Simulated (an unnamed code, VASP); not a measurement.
**GaPH4 (GaP wire along [110], 2 atoms a period, H-terminated) in two plane-wave programs**

Wanted: the spread between two codes on one cell, functional and k mesh. Of the first pair: The structure shown is the start of the unnamed-code relaxation below; VASP solves that cell, so the two are compared at the walk's first step.

Method: plane waves, with VASP 6.6.1 beside it; PBE, in the unnamed code.

### Step 1. Set-up

The cell holds 6 atoms: 4 H, 1 Ga and 1 P. Its edges and angles: a = 9.915 Å, b = 9.380 Å, c = 3.896 Å, α = 90.0°, β = 90.0°, γ = 90.0°. Vacuum lies along a and b. The structure's axis is c.

### Step 2. The unnamed code: relaxation, PBE

The unnamed code runs on its default PAW (the set named soft_2) files.

The two programs are compared at the cell with which this relaxation starts, whose forces are those of its first step.

Input file input.yaml:

```yaml
crystal:
  lattice:
    - [9.915, 0.0, 0.0]
    - [0.0, 9.38, 0.0]
    - [0.0, 0.0, 3.8961583643]
  atoms:
    - { symbol: H, position: [0.342914776, 0.362473348, 0.0] }
    - { symbol: Ga, position: [0.434918147, 0.500006887, 0.0] }
    - { symbol: P, position: [0.57384906, 0.500006887, 0.5] }
    - { symbol: H, position: [0.657117933, 0.375530329, 0.5] }
    - { symbol: H, position: [0.657117933, 0.624483444, 0.5] }
    - { symbol: H, position: [0.342914776, 0.637540426, 0.0] }
kpoints:
  mp_grid: { grid: [1, 1, 21] }
scf:
  occupations: { method: fermi_dirac, width: 0.05 }
hamiltonian:
  xc: pbe
relax:
  cell: { fix: [a, b, alpha, beta, gamma] }
  max_steps: 60
```

On the command line:

```bash
$ dft run input.yaml --threads 4 --pin off --max-ram 16384MiB --backend cpu --events-out ev --progress --plain --runs-dir out
```

Numbers of over 12 decimals in the logs are rounded to 6 here.

Output:

```text
Engine: dft, aarch64-unknown-linux-gnu
Pseudopotentials: kind: paw
Pseudopotential: H, paw, valence charge 1, recommended cutoff 420 eV (normal), H.paw
Pseudopotential: Ga, paw, valence charge 13, recommended cutoff 420 eV (normal), Ga.paw
Pseudopotential: P, paw, valence charge 5, recommended cutoff 420 eV (normal), P.paw
Functional definition: PBE
  parameter kappa = 0.804
  parameter beta = 0.066725
  exchange = pbe_x(kappa = kappa, mu = beta*pi^2/3)
  correlation = pbe_c(beta = beta)
Crystal: 6 atoms, lattice volume = 362.353 Å³
Basis set: ecut = 420 eV, 7107 PW (Γ), exchange–correlation on 144×128×54 points (8 copies of the dense FFT grid, shifted against one another)
Bands: 17, of which v1, the nominal top of the filled ones, is band 11 counted from 1 (10 counted from 0)
Symmetry: 4 space group operations
Space group: Pmm2 (ITA 25), of the structure as read, at distance tolerance 7.1e-5 Å
k-points: 11 of 21
Non-local potential: H, projectors of the file, l = 0: 2, l = 1: 1
Non-local potential: Ga, projectors of the file, l = 0: 2, l = 1: 2, l = 2: 3, l = 3: 1
Non-local potential: P, projectors of the file, l = 0: 2, l = 1: 2, l = 2: 2
PAW form: soft (Blöchl's): semilocal exchange-correlation on the pseudo side does not see the compensation charge
PAW one-centre angular grid: H, 110 points (default); XC on 64 Gauss nodes
PAW one-centre angular grid: Ga, 590 points (default); XC on 64 Gauss nodes
PAW one-centre angular grid: P, 110 points (default); XC on 64 Gauss nodes
Initial density: superposition of atomic densities (neutral atoms: chi_scale 0, normalization atom), corrected by the library's trained network
Initial wavefunctions: pseudopotential atomic-orbital guess
Functional: x = pbe(κ = 0.804, μ = 0.219515), c = pbe(β = 0.066725)
SCF iter   1: F=—  HF=-4602.024666 eV  |F-HF|=—  |Δ(HF+E_count)|=         —  Δρ=2.18e-3  dr2=6.41e-2  ethr=1.77e-3  ⟨swp⟩=7.4  Hψ=1316  notcnv=0
preconditioner: auto → Resta (q_TF=auto, 1.710 Å⁻¹)  ε∞=1.4  [insulator: Δε(μ)=3.997 eV  Ē_g=13.673 eV  σ=0.050 eV  W_gap=1.00  n_scr=22 (ndim 8)  ℏωp=9.1 eV  f_vac=0.697  D(μ)=0.00/eV (n_scr^D=0)  ε∞_Penn≈1.4  vacuum switching on, ρ_ref=1.4e-2 e/Å³]
SCF iter   2: F=—  HF=-4602.010563 eV  |F-HF|=—  |Δ(HF+E_count)|=   1.41e-2  Δρ=9.12e-4  dr2=4.55e-3  ethr=2.92e-4  ⟨swp⟩=3.8  Hψ=462  notcnv=0  defer=12
SCF iter   3: F=—  HF=-4602.011559 eV  |F-HF|=—  |Δ(HF+E_count)|=   9.97e-4  Δρ=3.64e-4  dr2=7.63e-4  ethr=2.07e-5  ⟨swp⟩=2.0  Hψ=350  notcnv=0  defer=12
SCF iter   4: F=—  HF=-4602.012329 eV  |F-HF|=—  |Δ(HF+E_count)|=   7.69e-4  Δρ=1.89e-4  dr2=1.86e-4  ethr=3.47e-6  ⟨swp⟩=2.0  Hψ=334  notcnv=0  defer=12
SCF iter   5: F=—  HF=-4602.012500 eV  |F-HF|=—  |Δ(HF+E_count)|=   1.71e-4  Δρ=4.02e-5  dr2=7.96e-6  ethr=8.44e-7  ⟨swp⟩=2.0  Hψ=331  notcnv=0  defer=12
SCF iter   6: F=—  HF=-4602.012512 eV  |F-HF|=—  |Δ(HF+E_count)|=   1.27e-5  Δρ=9.37e-6  dr2=3.57e-7  ethr=3.62e-8  ⟨swp⟩=2.0  Hψ=241  notcnv=0  defer=12
SCF iter   7: F=-4602.012513 eV  HF=-4602.012513 eV  |F-HF|=2.62e-8  |Δ(HF+E_count)|=   3.27e-7  Δρ=2.35e-6  dr2=1.54e-8  ethr=4.55e-10  ⟨swp⟩=5.0  Hψ=643  notcnv=0
SCF 1 converged in 7 iterations: F = -4602.012513 eV  dr2 = 1.54e-8
  greatest PAW one-centre occupation: 0.994 electrons in one spin orbital (limit 2), on the Ga atom at site 1 (counted from 0), in its partial waves of l = 2
relax step   1: F+E_penalty+E_count = -4602.01251263 eV  Δ(F+E_penalty+E_count) = +0.000e0 eV  max|allowed force component| = 7.900e-1 eV/Å  Δτ_max = 0.0000 Å  P = -0.145 GPa  Ω = 362.353 Å³  fix = [a, b, alpha, beta, gamma]  reactions: a -0.156, b -0.424 GPa  (7 SCF iters, dr2 threshold 1.00e-7 eV, accepted)
[...]
relax step   3: F+E_penalty+E_count = -4602.15586317 eV  Δ(F+E_penalty+E_count) = -1.925e-2 eV  max|allowed force component| = 8.604e-2 eV/Å  Δτ_max = 0.0390 Å  P = +0.054 GPa  Ω = 365.601 Å³  energy of the carried Pulay correction = -5.105e-4 eV  fix = [a, b, alpha, beta, gamma]  reactions: a +0.003, b -0.002 GPa  (6 SCF iters, dr2 threshold 6.00e-7 eV, accepted)
[...]
relax step   4: F+E_penalty+E_count = -4602.15694887 eV  Δ(F+E_penalty+E_count) = -1.086e-3 eV  max|allowed force component| = 1.668e-2 eV/Å  Δτ_max = 0.0035 Å  P = +0.033 GPa  Ω = 366.996 Å³  energy of the carried Pulay correction = -7.284e-4 eV  fix = [a, b, alpha, beta, gamma]  reactions: a -0.008, b +0.026 GPa  (4 SCF iters, dr2 threshold 4.63e-7 eV, accepted)
[...]
relax step   5: F+E_penalty+E_count = -4602.15713865 eV  Δ(F+E_penalty+E_count) = -1.898e-4 eV  max|allowed force component| = 7.609e-3 eV/Å  Δτ_max = 0.0065 Å  P = +0.008 GPa  Ω = 368.865 Å³  energy of the carried Pulay correction = -1.019e-3 eV  fix = [a, b, alpha, beta, gamma]  reactions: a -0.004, b +0.020 GPa  (6 SCF iters, dr2 threshold 1.74e-8 eV, accepted)
[...]
relax step   6: F+E_penalty+E_count = -4602.15833420 eV  Δ(F+E_penalty+E_count) = -1.196e-3 eV  max|allowed force component| = 7.430e-3 eV/Å  Δτ_max = 0.0000 Å  P = +0.011 GPa  Ω = 368.865 Å³  fix = [a, b, alpha, beta, gamma]  reactions: a -0.002, b +0.020 GPa  stress off target by 1.58e-2 GPa on what of the cell is left free  SCF on the basis re-selected at this cell (its energy is not comparable with the rows above)  (7 SCF iters)
basis re-selected at this cell: Δ(F+E_penalty+E_count) = -1.196e-3 eV, ΔP = +0.003 GPa vs the last step (what re-selecting the basis moved, of the pressure what is left beyond the Pulay correction that the steps carried, after the strain that the cell walked since its last selection, with what the two solves' SCF thresholds leave and, on support functions, any second-order correction that the steps lacked; it is no m [...]
SCF converged after 7 iterations
Free energy (F): -4602.158334 eV
Harris-Foulkes:  -4602.158334 eV  (|F-HF|=2.01e-10)
Internal energy: -4602.158334 eV  (E = F + TS)
E sigma→0 (E₀):  -4602.158334 eV
Fermi energy:    -2.671062 eV
--- Per-component energies (eV) ---
  E_band       = -274.279747
  E_kinetic    = 237.909444
  E_local      = -4905.157821  (includes V_loc(G=0)·N_el)
  E_nonlocal   = 463.910103
  E_hartree    = 2255.723038
  E_xc         = -165.049412
  E_vxc        = -162.929355  (∫ρ·V_xc dr)
  E_paw        = -2559.241151  (= ΣΔE_a)
  E_vpaw       = -419.453241  (= ΣTr[D̂ρ^β])
  E_aug_tail   = -0.004915  (compensation charges beyond the density's cutoff)
  E_ewald      = 69.752379
  E_smearing   = -0.000000  (= −TS)
  E_closure    = -0.000000  (closes the sum)
  Σ components = -4602.158334   (vs F -4602.158334, Δ=0.00e0)
--- Forces (eV/Å), atoms counted from 1 ---
  atom   1  H     -0.00535594    -0.00248725     0.00000000
  atom   2  Ga     0.00266886    -0.00000000    -0.00000000
  atom   3  P     -0.00681806    -0.00000000     0.00000000
  atom   4  H      0.00742965    -0.00490763    -0.00000000
  atom   5  H      0.00742965     0.00490763    -0.00000000
  atom   6  H     -0.00535594     0.00248725     0.00000000
  max |Σ_I F_I| component: 1.78e-6 eV/Å
--- Stress (GPa, compression-positive) ---
       -0.001944       0.000000      -0.000000
        0.000000       0.020209       0.000000
       -0.000000       0.000000       0.015763
  P = ⅓ Tr σ = 0.0113 GPa (0.113 kbar)
--- Relaxed structure (5 steps of the walk, 5 accepted, 1 SCFs on fresh bases) ---
  F+E_penalty+E_count = -4602.15833420 eV   max|allowed force component| = 7.430e-3 eV/Å   (the final SCF, on the basis selected at the relaxed cell)
  cell:  # Å, volume = 368.8645 Å³
    - [9.915, 0, 0]
    - [0, 9.38, 0]
    - [0, 0, 3.966170]
  atoms:
    - { symbol: H, position: [0.352264, 0.353035, -1.3207143919189912e-18] }
    - { symbol: Ga, position: [0.425829, 0.500000, 1.2839676329333473e-18] }
    - { symbol: P, position: [0.564082, 0.500000, 0.500000] }
    - { symbol: H, position: [0.657197, 0.385147, 0.500000] }
    - { symbol: H, position: [0.657197, 0.614853, 0.500000] }
    - { symbol: H, position: [0.352264, 0.646965, -1.3207143919189848e-18] }
```

It took 11 s on 4 threads of Arm Neoverse V1, shared host; peak memory 0.56 GiB.

### Step 3. VASP: single point, PBE, start cell, pair 1

The same cell, functional, mesh and smearing now go to VASP, with its own data sets.

Lines of VASP's logs that name or quote its potential files are left out.

Input file INCAR:

```
SYSTEM = GaPH4
PREC = Accurate
ENCUT = 400
EDIFF = 1E-06
NELM = 120
ISMEAR = -1
SIGMA = 0.05
LREAL = .FALSE.
ALGO = Normal
GGA = PE
NBANDS = 17
LORBIT = 11
LWAVE = .FALSE.
LCHARG = .FALSE.
ISIF = 2
LASPH = .TRUE.
GGA_COMPAT = .FALSE.
EFERMI = MIDGAP
KPAR = 2
```

Input file POSCAR:

```
GaPH4
1.0
    9.9150000000      0.0000000000      0.0000000000
    0.0000000000      9.3800000000      0.0000000000
    0.0000000000      0.0000000000      3.8961580000
H Ga P
4 1 1
Direct
    0.3429147756      0.3624664179      0.0000000000
    0.6571179022      0.3755234542      0.5000000000
    0.6571179022      0.6244765458      0.5000000000
    0.3429147756      0.6375335821      0.0000000000
    0.4349181039      0.5000000000      0.0000000000
    0.5738490166      0.5000000000      0.5000000000
```

Input file KPOINTS:

```
Automatic mesh
0
Gamma
1 1 21
0 0 0
```

The projector-augmented-wave data sets are H, Ga_d and P (PBE family, release 64).

On the command line:

```bash
$ mpirun -np 2 vasp_std
```

Output:

```text
[banner, memory and clock lines left out]
running    2 mpi-ranks, on    1 nodes
 distrk:  each k-point on    1 cores,    2 groups
 distr:  one band on    1 cores,    1 groups

 POSCAR found type information on POSCAR H GaP
 POSCAR found :  3 types and       6 ions
 LDA part: xc-table for (Slater+PW92), standard interpolation
 POSCAR, INCAR and KPOINTS ok, starting setup
 FFT: planning ... GRIDC
 FFT: planning ... GRID_SOFT
 FFT: planning ... GRID
 WAVECAR not read
 entering main loop
       N       E                     dE             d eps       ncg     rms          rms(c)
DAV:   1     0.829237655876E+02    0.82924E+02   -0.77444E+03   462   0.788E+02
DAV:   2    -0.137543926983E+02   -0.96678E+02   -0.94705E+02   442   0.178E+02
DAV:   3    -0.227883865335E+02   -0.90340E+01   -0.90201E+01   523   0.600E+01
DAV:   4    -0.229992266207E+02   -0.21084E+00   -0.21074E+00   558   0.108E+01
DAV:   5    -0.230050332631E+02   -0.58066E-02   -0.58061E-02   532   0.134E+00    0.781E+00
DAV:   6    -0.220890353144E+02    0.91600E+00   -0.69660E-01   517   0.815E+00    0.443E+00
DAV:   7    -0.216448795452E+02    0.44416E+00   -0.14094E+00   474   0.605E+00    0.961E-01
DAV:   8    -0.216352186110E+02    0.96609E-02   -0.14305E-01   516   0.348E+00    0.522E-01
DAV:   9    -0.216275729967E+02    0.76456E-02   -0.15276E-02   556   0.103E+00    0.164E-01
DAV:  10    -0.216271672258E+02    0.40577E-03   -0.20294E-03   433   0.443E-01    0.893E-02
DAV:  11    -0.216290826879E+02   -0.19155E-02   -0.37677E-03   464   0.282E-01    0.629E-02
DAV:  12    -0.216318774431E+02   -0.27948E-02   -0.73710E-04   475   0.166E-01    0.281E-02
DAV:  13    -0.216330332384E+02   -0.11558E-02   -0.14933E-04   496   0.550E-02    0.154E-02
DAV:  14    -0.216341200809E+02   -0.10868E-02   -0.95265E-05   448   0.381E-02    0.738E-03
DAV:  15    -0.216344294709E+02   -0.30939E-03   -0.34902E-05   491   0.274E-02    0.359E-03
DAV:  16    -0.216346471652E+02   -0.21769E-03   -0.44982E-05   466   0.218E-02    0.191E-03
DAV:  17    -0.216346732386E+02   -0.26073E-04   -0.32776E-06   409   0.821E-03    0.594E-04
DAV:  18    -0.216346784335E+02   -0.51949E-05   -0.75333E-07   385   0.367E-03    0.383E-04
DAV:  19    -0.216346805748E+02   -0.21413E-05   -0.21079E-07   351   0.166E-03    0.215E-04
DAV:  20    -0.216346809544E+02   -0.37952E-06   -0.47051E-08   408   0.922E-04
   1 F= -.21634681E+02 E0= -.21634681E+02  d E =-.691638E-18
```

(Continued in part 2 of 2.)

[Lines on the potential files, build, host, timing and source positions are cut from VASP's logs without a mark.]

[Logs are printed without paths, hosts, clocks, repeated set-up lines and the standing remarks that a program may print on its own settings, such as how far it seeks lower states.]

[Hosts, paths, dates, database ids (printed as entryN), source tags and the programs' standing remarks are cut or masked in the printed files.]

[VASP runs that did not converge can be left out without a line of their own.]
